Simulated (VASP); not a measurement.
VASP runs on SiSe₂ (space group Ibam) share one base input (PBE GGA, plane waves, VASP's PBE PAW potentials (set 64)) and change the settings named in each case.

**KPOINTS**
```
Automatic mesh
0
Gamma
3 3 3
0 0 0
```

INCAR:
```
! general
SYSTEM =SiSe2
PREC   =Accurate
ENCUT  =300
LREAL  =.FALSE.
LASPH  =.TRUE.

! electronic loop
EDIFF  =1E-6
NELM   =100
ALGO   =Normal
LMAXMIX=4

! smearing
ISMEAR =0
SIGMA  =0.01

! functional
GGA    =PE

! ions
ISIF   =2

! output
LWAVE  =.FALSE.
LCHARG =.FALSE.
```

POSCAR:
```
SiSe2
1.0
 -3.3559770000   4.7487800000   2.9508110000
  3.3559770000  -4.7487800000   2.9508110000
  3.3559770000   4.7487800000  -2.9508110000
Si Se
2 4
Cart
 -0.0000000000   0.0000000000   4.4262165000
  0.0000000000   0.0000000000   1.4754055000
  1.2703715336  -1.2001116816   2.9508110000
  2.0856054664   5.9488916816   0.0000000000
  1.2703715336   1.2001116816  -0.0000000000
  2.0856054664   3.5486683184   2.9508110000
```

POTCAR, in this order: Si Se (PBE.64 set). Program: vasp_std.

```json
[
 {"change": "base run", "E(σ→0) (eV/atom)": "-4.5868", "pressure (GPa)": "1.34"},
 {"change": "GGA removed, POTCAR Si Se (LDA.64 set)", "E(σ→0) (eV/atom)": "-5.1027", "pressure (GPa)": "-1.32"},
 {"change": "GGA_COMPAT = .FALSE., LNONCOLLINEAR = .TRUE., LSORBIT = .TRUE., MAGMOM = 0.0 0.0 0.0 0.0 0.0 0.0 0.0 0.0 0.0 0.0 0.0 0.0 0.0 0.0 0.0 0.0 0.0 0.0, program vasp_ncl", "E(σ→0) (eV/atom)": "-4.5995", "pressure (GPa)": "1.38"},
 {"change": "KPOINTS 5×5×5 Γ-centred mesh", "E(σ→0) (eV/atom)": "-4.5861", "pressure (GPa)": "1.36"}
]
```
 Energies of different potentials or functionals have different zeros.

Left out are runs that ran out of time, are held back, or changed the cell or the kind of run, fixed moments of cells without a moment, rows past the twelfth, gaps on odd meshes, pressures of charged cells and columns that move by less than the noise.

The structure comes from a computed database's SiSe2 entry; how it stands against other phases isn't given here. The cell was not relaxed at this level, its lattice was scaled by up to 2.5 %.
